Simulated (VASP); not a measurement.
These are LDA (Ceperley-Alder, Perdew-Zunger), VASP's LDA PAW potentials (set 64) (plane waves; VASP) values and carry that method's errors.

VASP ran on this input.

### KPOINTS
```
Automatic mesh
0
Gamma
6 6 6
0 0 0
```

### POSCAR
```
MnNi3
1
    3.5434700000     0.0000000000     0.0000000000
    0.0000000000     3.5434700000     0.0000000000
    0.0000000000     0.0000000000     3.5434700000
Mn Ni
1 3
Direct
  0.0000000000   0.0000000000   0.0000000000
  0.0000000000   0.5000000000   0.5000000000
  0.5000000000   0.0000000000   0.5000000000
  0.5000000000   0.5000000000   0.0000000000
```

**INCAR**
```
# general
SYSTEM  = MnNi3
PREC    = Accurate
ENCUT   = 300
LREAL   = .FALSE.
LASPH   = .TRUE.   # aspherical one-centre terms

# electronic loop
EDIFF   = 1E-6
NELM    = 100   # most electronic steps
ALGO    = Normal   # blocked Davidson
LMAXMIX = 4   # l cut-off of mixed one-centre charges

# smearing
ISMEAR  = -1   # Fermi-Dirac
SIGMA   = 0.1

# spin
ISPIN   = 2

# ions
ISIF    = 2   # forces and stress, cell fixed

# output
LWAVE   = .FALSE.
LCHARG  = .FALSE.
LORBIT  = 11   # lm-projected
```

POTCAR, in this order: Mn_pv Ni (LDA.64 set). Program: vasp_std. The INCAR's line for the spin-polarised start is left out here.

What VASP printed:

File OSZICAR:
```
       N       E                     dE             d eps       ncg     rms          rms(c)
DAV:   1     0.237167007521E+03    0.23717E+03   -0.15101E+04  2776   0.136E+03
DAV:   2    -0.213614784526E+02   -0.25853E+03   -0.24641E+03  2412   0.330E+02
DAV:   3    -0.333853366043E+02   -0.12024E+02   -0.11671E+02  2580   0.928E+01
DAV:   4    -0.335536752480E+02   -0.16834E+00   -0.16825E+00  2740   0.106E+01
DAV:   5    -0.335602701830E+02   -0.65949E-02   -0.65948E-02  2912   0.196E+00    0.245E+01
DAV:   6    -0.337976116038E+02   -0.23734E+00   -0.37959E+01  2610   0.915E+01    0.252E+01
DAV:   7    -0.349152091947E+02   -0.11176E+01   -0.61999E+01  2834   0.696E+01    0.345E+01
DAV:   8    -0.297848894725E+02    0.51303E+01   -0.10666E+01  3024   0.513E+01    0.657E+00
DAV:   9    -0.298750641781E+02   -0.90175E-01   -0.55328E-01  2626   0.790E+00    0.294E+00
DAV:  10    -0.299218296375E+02   -0.46765E-01   -0.56799E-02  3210   0.259E+00    0.167E+00
DAV:  11    -0.299311566857E+02   -0.93270E-02   -0.30865E-02  3378   0.228E+00    0.961E-01
DAV:  12    -0.299320623607E+02   -0.90568E-03   -0.12917E-02  2594   0.147E+00    0.418E-01
DAV:  13    -0.299317972830E+02    0.26508E-03   -0.11520E-03  2812   0.378E-01    0.111E-01
DAV:  14    -0.299318025536E+02   -0.52706E-05   -0.15114E-04  3136   0.116E-01    0.447E-02
DAV:  15    -0.299318067423E+02   -0.41887E-05   -0.12011E-05  2606   0.310E-02    0.294E-02
DAV:  16    -0.299318072840E+02   -0.54169E-06   -0.87091E-06  2550   0.387E-02
   1 F= -.29931807E+02 E0= -.29848509E+02  d E =-.166597E+00  mag=     4.0373
```

**OUTCAR**
```
------------------------ aborting loop because EDIFF is reached ----------------------------------------
  FORCE on cell =-STRESS in cart. coord.  units (eV):
  Direction    XX          YY          ZZ          XY          YZ          ZX
  --------------------------------------------------------------------------------------
  Total       -4.3074798     -4.3074798     -4.3074798      0.0000000     -0.0000000      0.0000000
  in kB     -155.1127679   -155.1127679   -155.1127679      0.0000000     -0.0000000      0.0000000
  external PRESSURE =    -155.1127679 kB  Pullay stress =       0.0000000 kB
  volume of cell :       44.49
      direct lattice vectors                 reciprocal lattice vectors
     3.543470000  0.000000000  0.000000000     0.282209247  0.000000000  0.000000000
     0.000000000  3.543470000  0.000000000     0.000000000  0.282209247  0.000000000
     0.000000000  0.000000000  3.543470000     0.000000000  0.000000000  0.282209247
 POSITION                                       TOTAL-FORCE (eV/Angst)
 -----------------------------------------------------------------------------------
      0.00000      0.00000      0.00000         0.000000      0.000000      0.000000
      0.00000      1.77174      1.77174         0.000000      0.000000      0.000000
      1.77174      0.00000      1.77174         0.000000      0.000000      0.000000
      1.77174      1.77174      0.00000         0.000000      0.000000      0.000000
 -----------------------------------------------------------------------------------
    total drift:                               -0.000000      0.000000     -0.000000
  FREE ENERGIE OF THE ION-ELECTRON SYSTEM (eV)
  ---------------------------------------------------
  free  energy   TOTEN  =       -29.9318072840 eV

  energy  without entropy=      -29.7652104816  energy(sigma->0) =      -29.84850888

 total charge

# of ion       s       p       d       tot
------------------------------------------
    1        0.369   6.305   5.032  11.706
    2        0.513   0.516   8.332   9.361
    3        0.513   0.516   8.332   9.361
    4        0.513   0.516   8.332   9.361
--------------------------------------------------
tot          1.909   7.853  30.028  39.790

 magnetization (x)

# of ion       s       p       d       tot
------------------------------------------
    1        0.010   0.018   2.893   2.920
    2       -0.015  -0.017   0.383   0.351
    3       -0.015  -0.017   0.383   0.351
    4       -0.015  -0.017   0.383   0.351
--------------------------------------------------
tot         -0.033  -0.035   4.041   3.973
```
(Selected blocks of OUTCAR.)

OUTCAR:
```
 val. band max:        9.0877802961   @ k =   0.1667   0.1667   0.1667

 cond. band min:       9.0990965112   @ k =   0.1667   0.1667   0.1667


 Fermi energy:         9.0962404914

 spin component 1

 k-point     1 :       0.0000    0.0000    0.0000
  band No.  band energies     occupation
      1     -39.7088      1.00000
      2     -39.7088      1.00000
      3     -39.7088      1.00000
      4       0.2478      1.00000
      5       4.2310      1.00000
      6       4.2310      1.00000
      7       4.7789      1.00000
      8       4.9867      1.00000
      9       4.9867      1.00000
     10       4.9867      1.00000
     11       6.9125      1.00000
     12       6.9125      1.00000
     13       6.9125      1.00000
     14       8.0745      0.99996
     15       8.0745      0.99996
     16       8.6251      0.99109
     17       8.8594      0.91439
     18       8.8594      0.91439
     19       8.8594      0.91439
     20       8.9936      0.73625
     21       8.9936      0.73625
     22       9.3238      0.09313
     23       9.3238      0.09313
     24       9.3238      0.09313
     25      11.5761      0.00000
     26      11.5761      0.00000
     27      11.5761      0.00000
     28      18.4871      0.00000
     29      18.4871      0.00000
     30      19.0456      0.00000

 k-point     2 :       0.1667    0.0000    0.0000
  band No.  band energies     occupation
      1     -39.7112      1.00000
      2     -39.7090      1.00000
      3     -39.7090      1.00000
      4       0.6079      1.00000
      5       4.3209      1.00000
      6       4.4187      1.00000
      7       4.9117      1.00000
      8       5.1040      1.00000
      9       5.1198      1.00000
     10       5.1198      1.00000
     11       6.7728      1.00000
     12       7.0205      1.00000
     13       7.0205      1.00000
     14       7.9465      0.99999
     15       8.1237      0.99994
     16       8.2621      0.99976
...
```

At this cut-off the stress carries a Pulay error, which pulls relaxed volumes low. The run has a spin-polarised start. Other spin orders were not tried in this run.

The structure comes from a computed database's MnNi3 entry (Pm-3m); how it stands against other phases isn't given here. The cell was not relaxed at this level. The run is one of a series of settings (GGA removed, POTCAR Mn_pv Ni (LDA.64 set) against the base run), some of them coarse on purpose.
